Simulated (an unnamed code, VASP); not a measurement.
# TiTeS in two plane-wave programs, part 2 of 2

Wanted: the spread between two codes on one cell, functional and k mesh. Of the first pair: The cell is taken from a series of runs on this material, whose earlier steps may have relaxed, scaled, displaced or heated it; both programs get it as it stands.

VASP 6.6.1 and the unnamed code.

So far. Step 3 (VASP: single point, PBEsol, pair 1): The run ends at a pressure of 1.31 GPa, with forces up to 4.3 eV/Å.

## Step 6: VASP: single point, PBEsol, start cell, pair 2

Level of this step: PBEsol, no spin polarisation; plane waves and PAW (Ti_sv, S, Te) (VASP).

The same cell, functional, mesh and smearing now go to VASP, with its own data sets.

File INCAR:

```
SYSTEM = TiTeS
PREC = Accurate
ENCUT = 400
EDIFF = 1E-06
NELM = 120
ISMEAR = 1
SIGMA = 0.2
LREAL = .FALSE.
ALGO = Normal
GGA = PS
NBANDS = 18
LASPH = .TRUE.
LORBIT = 11
LWAVE = .FALSE.
LCHARG = .FALSE.
ISIF = 2
LDIPOL = .TRUE.
IDIPOL = 3
DIPOL = 0.5 0.5 0.332
LVHAR = .TRUE.
GGA_COMPAT = .FALSE.
NELMDL = -8
KPAR = 2
```

File POSCAR:

```
TiTeS
1.0
    3.4149973708      0.0000000000      0.0000000000
   -1.7074986854      2.9574744770      0.0000000000
    0.0000000000      0.0000000000     30.0000000000
Ti S Te
1 1 1
Direct
    0.0000000000      0.0000000000      0.3393476000
    0.3333333333      0.6666666667      0.3819161667
    0.6666666667      0.3333333333      0.2754029000
```

File KPOINTS:

```
Automatic mesh
0
Gamma
15 15 1
0 0 0
```

The projector-augmented-wave data sets are Ti_sv, S and Te (PBE family, release 64).

The run is started by

```sh
$ mpirun -np 2 vasp_std
```

Numbers of over 12 decimals in the logs are rounded to 6 here.

The log of the run:

```text
[banner, memory and clock lines left out]
running    2 mpi-ranks, on    1 nodes
[...]
[... a notice as in an earlier step ...]

 LDA part: xc-table for (Slater+PW92), standard interpolation
 POSCAR, INCAR and KPOINTS ok, starting setup
[...]
entering main loop
       N       E                     dE             d eps       ncg     rms          rms(c)
DAV:   1     0.151481882561E+03    0.15148E+03   -0.95794E+03  1188   0.822E+02
DAV:   2    -0.162870394940E+00   -0.15164E+03   -0.14865E+03  1288   0.226E+02
DAV:   3    -0.207084534570E+02   -0.20546E+02   -0.20463E+02  1732   0.767E+01
DAV:   4    -0.216554827264E+02   -0.94703E+00   -0.94260E+00  1340   0.161E+01
[...]
DAV:  27    -0.192729878663E+02   -0.33921E-05   -0.81541E-08   870   0.154E-03    0.726E-04
DAV:  28    -0.192729904032E+02   -0.25368E-05   -0.60428E-08   846   0.974E-04    0.276E-04
DAV:  29    -0.192729911223E+02   -0.71910E-06   -0.10686E-08   738   0.444E-04
   1 F= -.19272991E+02 E0= -.19273906E+02  d E =0.274592E-02
```

OUTCAR, selected parts (step 6):

```text
  Total        1.8605103      1.8605103      0.5526618      0.0000000      0.0000000      0.0000000
  in kB        9.8380729      9.8380729      2.9223848      0.0000000      0.0000000      0.0000000
  external PRESSURE =       7.5328436 kB  Pullay stress =       0.0000000 kB

 POSITION                                       TOTAL-FORCE (eV/Angst)
 -----------------------------------------------------------------------------------
      0.00000      0.00000     10.18043        -0.000000      0.000000     -0.086191
     -0.00000      1.97165     11.45749         0.000000     -0.000000      0.251414
      1.70750      0.98582      8.26209         0.000000      0.000000     -0.165223
 -----------------------------------------------------------------------------------
    total drift:                               -0.000000     -0.000000      0.000249

  FREE ENERGIE OF THE ION-ELECTRON SYSTEM (eV)
  ---------------------------------------------------
  free  energy   TOTEN  =       -19.2729911223 eV

  energy  without entropy=      -19.2757370419  energy(sigma->0) =      -19.27390643

[... 3 further parts left out ...]
[key lines of the parts left out:]
E-fermi :  -2.2490
```

The run ends at a pressure of 0.75 GPa, with forces up to 0.25 eV/Å.

## Step 7: Comparison

What differs besides the data sets and the points named for the pairs above, as far as they apply: the data sets hold 34 valence electrons in the unnamed code (on its PAW soft_1 files) and 24 in VASP. Total energies have different zeros and are not compared.

Forces (eV/Å; atoms numbered as in POSCAR):

```tsv
atom	unnamed code x, y, z	VASP x, y, z
Ti1	0.000, 0.000, -0.086	0.000, 0.000, -0.086
S2	0.000, 0.000, 0.226	0.000, 0.000, 0.251
Te3	0.000, 0.000, -0.140	0.000, 0.000, -0.165
```

The forces differ by 12 meV/Å r.m.s., which is 11.4 % of the r.m.s. force of 0.104 eV/Å (both taken over all components). Where the cell holds vacuum, a pressure given here is an average over it and none of the material.

## Step 8: unnamed code: relaxation, PBEsol

The two programs are compared at the cell with which this relaxation starts, whose forces are those of its first step.

The structure compared here is the start of the unnamed-code relaxation; VASP solves that cell, so the two are compared at the walk's first step.

File input.yaml:

```yaml
crystal:
  lattice:
    - [3.4502035293, 0.0, 0.0]
    - [-1.7251017647, 2.9879639046, 0.0]
    - [0.0, 0.0, 30.0]
  atoms:
    - { symbol: Ti, position: [0.0, 0.0, 0.3394500599] }
    - { symbol: S, position: [0.3333333333, 0.6666666667, 0.3812650526] }
    - { symbol: Te, position: [0.6666666667, 0.3333333333, 0.2759515544] }
  periodic: [true, true, false]
kpoints:
  mp_grid: { grid: [15, 15, 1] }
hamiltonian:
  xc: pbesol
  pseudopotentials: { kind: paw, paw: { folder: soft_1 }, xc_functional: pbe }
scf:
  occupations: { method: methfessel_paxton, width: 0.2 }
output:
  forces: true
  stress: true
  eigenvalues: true
relax:
  adjacent_minimum: "off"
  f_tol: 0.001
  max_steps: 60
```

The run is started by

```sh
$ dft run input.yaml --threads 4 --pin off --max-ram 16384MiB --backend cpu --events-out ev --progress --plain --runs-dir out
```

The log of the run:

```text
[...]
Crystal: 3 atoms, lattice volume = 309.273 Å³
Basis set: ecut = 420 eV, 6005 PW (Γ), exchange–correlation on 48×48×432 points (8 copies of the dense FFT grid, shifted against one another)
Bands: 21, of which v1, the nominal top of the filled ones, is band 17 counted from 1 (16 counted from 0)
Symmetry: 6 space group operations
[...]
--- Relaxed structure (5 steps of the walk, 5 accepted, 0 SCFs on fresh bases) ---
  F+E_penalty+E_count = -10263.47639502 eV   max|allowed force component| = 2.292e-4 eV/Å
  cell:  # Å, volume = 309.2725 Å³
    - [3.450204, 2.8867633607076495e-11, 0.0]
    - [-1.725102, 2.987964, 0.0]
    - [0.0, 0.0, 30.0]
  atoms:
    - { symbol: Ti, position: [0, 0, 0.339348] }
    - { symbol: S, position: [0.333333, 0.666667, 0.381916] }
    - { symbol: Te, position: [0.666667, 0.333333, 0.275403] }
[key lines of the parts left out:]
SCF converged after 6 iterations
Free energy (F): -10263.476395 eV
Fermi energy:    -4.842710 eV
P = ½ c Tr σ = 1.5770 N/m
```

It took 24 s on 4 threads of Arm Neoverse V1, shared host; peak memory 0.67 GiB.

## Step 9: VASP: single point, PBEsol, start cell, pair 3

The same cell, functional, mesh and smearing now go to VASP, with its own data sets.

INCAR is that of step 6.

File POSCAR:

```
TiTeS
1.0
    3.4502035293      0.0000000000      0.0000000000
   -1.7251017647      2.9879639046      0.0000000000
    0.0000000000      0.0000000000     30.0000000000
Ti S Te
1 1 1
Direct
    0.0000000000      0.0000000000      0.3394500667
    0.3333333333      0.6666666667      0.3812650667
    0.6666666667      0.3333333333      0.2759515667
```

KPOINTS is that of step 6.

The run is started by

```sh
$ mpirun -np 2 vasp_std
```

The log of the run:

```text
[... set-up lines as in an earlier step ...]
 entering main loop
       N       E                     dE             d eps       ncg     rms          rms(c)
DAV:   1     0.152576959374E+03    0.15258E+03   -0.97079E+03  1188   0.829E+02
DAV:   2     0.682681545736E-01   -0.15251E+03   -0.14947E+03  1290   0.228E+02
DAV:   3    -0.207848366620E+02   -0.20853E+02   -0.20753E+02  1714   0.764E+01
DAV:   4    -0.217572847811E+02   -0.97245E+00   -0.96830E+00  1364   0.162E+01
[...]
DAV:  27    -0.192994158000E+02   -0.47054E-05   -0.13759E-07   884   0.138E-03    0.427E-04
DAV:  28    -0.192994179196E+02   -0.21195E-05   -0.48039E-08   818   0.104E-03    0.289E-04
DAV:  29    -0.192994186700E+02   -0.75047E-06   -0.11928E-08   708   0.462E-04
   1 F= -.19299419E+02 E0= -.19300115E+02  d E =0.208752E-02
```

From OUTCAR (step 9):

```text
  Total        1.3182403      1.3182403      0.5368329     -0.0000000      0.0000000      0.0000000
  in kB        6.8291058      6.8291058      2.7810474     -0.0000000      0.0000000      0.0000000
  external PRESSURE =       5.4797530 kB  Pullay stress =       0.0000000 kB

 POSITION                                       TOTAL-FORCE (eV/Angst)
 -----------------------------------------------------------------------------------
      0.00000      0.00000     10.18350         0.000000     -0.000000     -0.082085
     -0.00000      1.99198     11.43795        -0.000000     -0.000000      0.246307
      1.72510      0.99599      8.27855        -0.000000      0.000000     -0.164223
 -----------------------------------------------------------------------------------
    total drift:                                0.000000     -0.000000      0.000001

  FREE ENERGIE OF THE ION-ELECTRON SYSTEM (eV)
  ---------------------------------------------------
  free  energy   TOTEN  =       -19.2994186700 eV

  energy  without entropy=      -19.3015061927  energy(sigma->0) =      -19.30011451

[... 1 part as in an earlier step ...]

[... 2 further parts left out ...]
[key lines of the parts left out:]
E-fermi :  -2.3180
```

The run ends at a pressure of 0.55 GPa, with forces up to 0.25 eV/Å.

## Step 10: Differences

What differs besides the data sets and the points named for the pairs above, as far as they apply: the data sets hold 34 valence electrons in the unnamed code (on its PAW soft_1 files) and 24 in VASP. Total energies have different zeros and are not compared.

Forces (eV/Å; atoms numbered as in POSCAR):

```tsv
atom	unnamed code x, y, z	VASP x, y, z
Ti1	0.000, 0.000, -0.083	0.000, 0.000, -0.082
S2	0.000, 0.000, 0.221	0.000, 0.000, 0.246
Te3	0.000, 0.000, -0.139	0.000, 0.000, -0.164
```

The forces differ by 12 meV/Å r.m.s., which is 11.7 % of the r.m.s. force of 0.102 eV/Å (both taken over all components). Where the cell holds vacuum, a pressure given here is an average over it and none of the material.

## Step 11: Results

```yaml
r_m_s_force_difference_single_point_pbesol_pair_1: 0.72 % of the r.m.s. force
r_m_s_force_difference_single_point_pbesol_start_cell_pair_2: 12 meV/Å
r_m_s_force_difference_single_point_pbesol_start_cell_pair_3: 12 meV/Å
```

**Reading.** The r.m.s. force difference is 12 meV/Å (single point, PBEsol, start cell, pair 3), at about the 12 meV/Å picked in this series as the mark of a large difference. The data sets hold unlike numbers of valence electrons (34 in the unnamed code and 24 in VASP), so part of the differences may come from the potentials. 13 further pairs of this series are not shown here. How closely two codes agree says nothing of how well the functional describes the real material.

[Lines on the potential files, build, host, timing and source positions are cut from VASP's logs without a mark.]

[Logs are printed without paths, hosts, clocks, repeated set-up lines and the standing remarks that a program may print on its own settings, such as how far it seeks lower states.]

[Hosts, paths, dates, database ids (printed as entryN), source tags and the programs' standing remarks are cut or masked in the printed files.]

[VASP runs that did not converge can be left out without a line of their own.]
